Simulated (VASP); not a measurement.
VASP runs on Fe2SrP2 (space group I4/mmm) share one base input (PBEsol GGA, plane waves, VASP's PBE PAW potentials (set 64)) and change the settings named in each case.

**KPOINTS**
```
kpoints
0
gamma
 7 7 7
```

### INCAR
```
# general
SYSTEM  = Sr(FeP)2
PREC    = Accurate
ENCUT   = 300   # plane-wave cut-off (eV)
LREAL   = .FALSE.
LASPH   = .TRUE.

# electronic loop
EDIFF   = 1E-6   # SCF stop (eV)
NELM    = 100   # most electronic steps
ALGO    = Normal
LMAXMIX = 4

# smearing
ISMEAR  = 0   # Gaussian
SIGMA   = 0.272

# functional
GGA     = PS

# ions
ISIF    = 2

# output
LWAVE   = .FALSE.
LCHARG  = .FALSE.
```

### POSCAR
```
Sr(FeP)2
1.0
 -1.9065700000   1.9065700000   5.7047930000
  1.9065700000  -1.9065700000   5.7047930000
  1.9065700000   1.9065700000  -5.7047930000
Sr Fe P
1 2 2
Cartesian
  0.0000000000   0.0000000000   0.0000000000
  0.0000000000   1.9065700000   2.8523965000
  1.9065700000   0.0000000000   2.8523965000
  0.0000000000  -0.0000000000   7.4828628822
 -0.0000000000   0.0000000000   3.9267231178
```

POTCAR, in this order: Sr_sv Fe P (PBE.64 set). Program: vasp_std.

```csv
change,E(σ→0) (eV/atom),pressure (GPa),−TS (eV)
base run,-7.1508,-3.88,-0.0892
"GGA removed, POTCAR Sr_sv Fe P (LDA.64 set)",-7.4838,[?],[?]
"GGA_COMPAT = .FALSE., LNONCOLLINEAR = .TRUE., LSORBIT = .TRUE., MAGMOM = 0.0 0.0 0.0 0.0 0.0 0.0 0.0 0.0 0.0 0.0 0.0 0.0 0.0 0.0 0.0, program vasp_ncl",-7.1707,[?],[?]
KPOINTS 1×1×1 Γ-centred mesh,-6.1298,3.22,-0.2431
```

Complete the blanks.

- GGA removed, POTCAR Sr_sv Fe P (LDA.64 set), pressure (GPa): -7.46
- GGA removed, POTCAR Sr_sv Fe P (LDA.64 set), −TS (eV): -0.0886
- GGA_COMPAT = .FALSE., LNONCOLLINEAR = .TRUE., LSORBIT = .TRUE., MAGMOM = 0.0 0.0 0.0 0.0 0.0 0.0 0.0 0.0 0.0 0.0 0.0 0.0 0.0 0.0 0.0, program vasp_ncl, pressure (GPa): -3.86
- GGA_COMPAT = .FALSE., LNONCOLLINEAR = .TRUE., LSORBIT = .TRUE., MAGMOM = 0.0 0.0 0.0 0.0 0.0 0.0 0.0 0.0 0.0 0.0 0.0 0.0 0.0 0.0 0.0, program vasp_ncl, −TS (eV): -0.0896

Energies of different potentials or functionals have different zeros.  At 300 eV the pressure can carry a Pulay error.

Left out are runs that ran out of time, are held back, or changed the cell or the kind of run, fixed moments of cells without a moment, rows past the twelfth, gaps on odd meshes, pressures of charged cells and columns that move by less than the noise.

The structure comes from a computed database's Fe2SrP2 entry; how it stands against other phases isn't given here. The cell was not relaxed at this level, its lattice was scaled by up to 2.5 %.
